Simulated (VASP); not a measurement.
Method: PBEsol GGA, VASP's PBE PAW potentials (set 64) (plane waves; VASP 6.6.1).

Input for VASP

### POSCAR
```
HgS
1.0
  0.0000000000   2.9439770387   2.9439770387
  2.9439770387   0.0000000000   2.9439770387
  2.9439770387   2.9439770387   0.0000000000
Hg S
1 1
Direct
  0.0000000000   0.0000000000   0.0000000000
  0.2500000000   0.2500000000   0.2500000000
```

KPOINTS:
```
Automatic mesh
0
Gamma
10 10 10
0 0 0
```

### INCAR
```
SYSTEM = HgS
PREC = Accurate; ENCUT = 400; LREAL = F
LASPH = T
EDIFF = 1E-6; NELM = 100; ALGO = Normal
LMAXMIX = 6
ISMEAR = 1; SIGMA = 0.1
GGA = PS
IBRION = 2; NSW = 60; ISIF = 3
EDIFFG = -0.01
LWAVE = F; LCHARG = F
```

POTCAR, in this order: Hg S (PBE.64 set). Program: vasp_std.

The run wrote:

File OUTCAR:
```
 ion  position               nearest neighbor table
   1  0.000  0.000  0.000-   2 2.55   2 2.55   2 2.55   2 2.55
   2  0.250  0.250  0.250-   1 2.55   1 2.55   1 2.55   1 2.55
  LATTYP: Found a face centered cubic cell.
 ALAT       =     5.8879540774
 Subroutine PRICEL returns:
 Original cell was already a primitive cell.
 Subroutine GETGRP returns: Found 24 space group operations
The static configuration has the point symmetry T_d .
The dynamic configuration has the point symmetry T_d .
 Subroutine INISYM returns: Found 24 space group operations
 Subroutine IBZKPT returns following result:
 Found     47 irreducible k-points:

 Following reciprocal coordinates:
            Coordinates               Weight
  0.000000  0.000000  0.000000      1.000000
  0.100000  0.000000  0.000000      8.000000
  0.200000  0.000000  0.000000      8.000000
  0.300000  0.000000  0.000000      8.000000
  0.400000  0.000000  0.000000      8.000000
  0.500000  0.000000  0.000000      4.000000
  0.100000  0.100000  0.000000      6.000000
  0.200000  0.100000  0.000000     24.000000
  0.300000  0.100000  0.000000     24.000000
  0.400000  0.100000  0.000000     24.000000
  0.500000  0.100000  0.000000     24.000000
 -0.400000  0.100000  0.000000     24.000000
 -0.300000  0.100000  0.000000     24.000000
 -0.200000  0.100000  0.000000     24.000000
 -0.100000  0.100000  0.000000     12.000000
  0.200000  0.200000  0.000000      6.000000
  0.300000  0.200000  0.000000     24.000000
  0.400000  0.200000  0.000000     24.000000
  0.500000  0.200000  0.000000     24.000000
 -0.400000  0.200000  0.000000     24.000000
 -0.300000  0.200000  0.000000     24.000000
 -0.200000  0.200000  0.000000     12.000000
  0.300000  0.300000  0.000000      6.000000
  0.400000  0.300000  0.000000     24.000000
...
```

### OSZICAR
```
       N       E                     dE             d eps       ncg     rms          rms(c)
DAV:   1     0.964835162186E+02    0.96484E+02   -0.77392E+03  1262   0.101E+03
DAV:   2    -0.177113792062E+01   -0.98255E+02   -0.92975E+02  1422   0.262E+02
DAV:   3    -0.565998470534E+01   -0.38888E+01   -0.38759E+01  1462   0.536E+01
DAV:   4    -0.568932342669E+01   -0.29339E-01   -0.29334E-01  1362   0.482E+00
DAV:   5    -0.568976846152E+01   -0.44503E-03   -0.44503E-03  1482   0.583E-01    0.104E+01
DAV:   6    -0.529259612328E+01    0.39717E+00   -0.86441E-01  1823   0.149E+01    0.790E+00
DAV:   7    -0.528195759928E+01    0.10639E-01   -0.16158E-01  1232   0.343E+00    0.345E+00
DAV:   8    -0.527846387233E+01    0.34937E-02   -0.20098E-02  1357   0.208E+00    0.242E-01
DAV:   9    -0.527807838112E+01    0.38549E-03   -0.23931E-03  1402   0.836E-01    0.656E-02
DAV:  10    -0.527809616442E+01   -0.17783E-04   -0.19501E-04  1327   0.145E-01    0.638E-02
DAV:  11    -0.527809831090E+01   -0.21465E-05   -0.74572E-06  1427   0.224E-02    0.552E-02
DAV:  12    -0.527810504083E+01   -0.67299E-05   -0.16261E-05  1267   0.530E-02    0.266E-02
DAV:  13    -0.527810401479E+01    0.10260E-05   -0.57722E-06  1372   0.184E-02    0.125E-02
DAV:  14    -0.527810402932E+01   -0.14525E-07   -0.35054E-07   661   0.596E-03
   1 F= -.52781040E+01 E0= -.52781711E+01  d E =-.527810E+01
```

OUTCAR:
```
------------------------ aborting loop because EDIFF is reached ----------------------------------------
  FORCE on cell =-STRESS in cart. coord.  units (eV):
  Direction    XX          YY          ZZ          XY          YZ          ZX
  --------------------------------------------------------------------------------------
  Total       -0.0044149     -0.0044149     -0.0044149      0.0000000      0.0000000      0.0000000
  in kB       -0.1386102     -0.1386102     -0.1386102      0.0000000      0.0000000      0.0000000
  external PRESSURE =      -0.1386102 kB  Pullay stress =       0.0000000 kB
  volume of cell :       51.03
      direct lattice vectors                 reciprocal lattice vectors
     0.000000000  2.943977039  2.943977039    -0.169838281  0.169838281  0.169838281
     2.943977039  0.000000000  2.943977039     0.169838281 -0.169838281  0.169838281
     2.943977039  2.943977039  0.000000000     0.169838281  0.169838281 -0.169838281
  FREE ENERGIE OF THE ION-ELECTRON SYSTEM (eV)
  ---------------------------------------------------
  free  energy   TOTEN  =        -5.2781040293 eV

  energy  without entropy=       -5.2783051198  energy(sigma->0) =       -5.27817106

 reached required accuracy - stopping structural energy minimisation
```
(Selected blocks of OUTCAR.)

The compound is HgS in the zinc blende structure, metacinnabar; cinnabar is the stable form. It was relaxed first. The start is the result of an earlier pass.
